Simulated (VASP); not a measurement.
VASP runs on HfSiO₄ (space group I4_1/amd) share one base input (PBE GGA, plane waves, VASP's PBE PAW potentials (set 64)) and change the settings named in each case.

### INCAR
```
SYSTEM = HfSiO4
PREC = Accurate; ENCUT = 400; LREAL = .FALSE.
LASPH = .TRUE.
EDIFF = 1E-6; NELM = 100; ALGO = Normal
LMAXMIX = 6
ISMEAR = 0; SIGMA = 0.01
GGA = PE
ISIF = 2
LWAVE = .FALSE.; LCHARG = .FALSE.
```

KPOINTS:
```
Automatic mesh
0
Gamma
5 5 5
0 0 0
```

### POSCAR
```
HfSiO4
1
   -3.3025860000     3.3025860000     3.0058050000
    3.3025860000    -3.3025860000     3.0058050000
    3.3025860000     3.3025860000    -3.0058050000
Hf Si O
2 2 8
Direct
  0.0000000000   0.0000000000   0.0000000000
  0.7500000000   0.2500000000   0.5000000000
  0.2500000000   0.7500000000   0.5000000000
  0.5000000000   0.5000000000   0.0000000000
  0.1340900000   0.3192000000   0.8148900000
  0.0692000000   0.7543100000   0.6851100000
  0.5043100000   0.3192000000   0.1851100000
  0.0692000000   0.3840900000   0.3148900000
  0.6159100000   0.9308000000   0.6851100000
  0.6808000000   0.8659100000   0.1851100000
  0.2456900000   0.9308000000   0.3148900000
  0.6808000000   0.4956900000   0.8148900000
```

POTCAR, in this order: Hf_pv Si O (PBE.64 set). Program: vasp_std.

```
change                                                                                  E(σ→0) (eV/atom)  pressure (GPa)  largest force (eV/Å)  −TS (eV)
--------------------------------------------------------------------------------------  ----------------  --------------  --------------------  --------
base run                                                                                         -9.0699           -5.05                 0.073    0.0000
EDIFF = 1E-09, ENCUT = 560, KPOINTS 7×7×7 Γ-centred mesh                                         -9.0560             [?]                   [?]    0.0000
ENCUT = 280, GGA removed, KPOINTS 8×8×8 Γ-centred mesh, POTCAR Hf_pv Si O (LDA.64 set)          -10.0232          -72.55                 0.097    0.0000
SIGMA = 0.272, KPOINTS 4×4×4 Γ-centred mesh shifted by (0.5, 0.5, 0.5)                           -9.0697           -5.07                 0.073    0.0000
ENCUT = 200, KPOINTS 2×2×2 Γ-centred mesh                                                        -9.3296         -189.17                 1.282    0.0000
ENCUT = 320, ISMEAR = 1, SIGMA = 0.272, KPOINTS 6×6×6 Γ-centred mesh                             -9.1316          -31.28                 0.101    0.0285
ENCUT = 240, SIGMA = 0.272, KPOINTS 3×3×3 Γ-centred mesh                                         -9.3213         -112.90                 0.531    0.0000
```

### Question
What belongs in the gaps?

### Answer

- EDIFF = 1E-09, ENCUT = 560, KPOINTS 7×7×7 Γ-centred mesh, pressure (GPa): 0.69
- EDIFF = 1E-09, ENCUT = 560, KPOINTS 7×7×7 Γ-centred mesh, largest force (eV/Å): 0.087

Energies of different potentials or functionals have different zeros.  Unless said otherwise, spin-orbit coupling is left out, though it shifts the bands of the heavy elements here. Pressures at 400 eV and below carry a Pulay error, and the large negative ones at 320 eV and less are mostly that error, not real tension in the crystal. HfSiO₄ is an insulator, so the −TS under ISMEAR = 1 is an artefact of Methfessel–Paxton smearing, not a real electronic entropy.

Left out are runs that ran out of time, are held back, or changed the cell or the kind of run, fixed moments of cells without a moment, rows past the twelfth, gaps on odd meshes, pressures of charged cells and columns that move by less than the noise.

The structure comes from a computed database's HfSiO4 entry; how it stands against other phases isn't given here. The cell was not relaxed at this level, forces remain on its atoms, its lattice was scaled by up to 2.5 %.
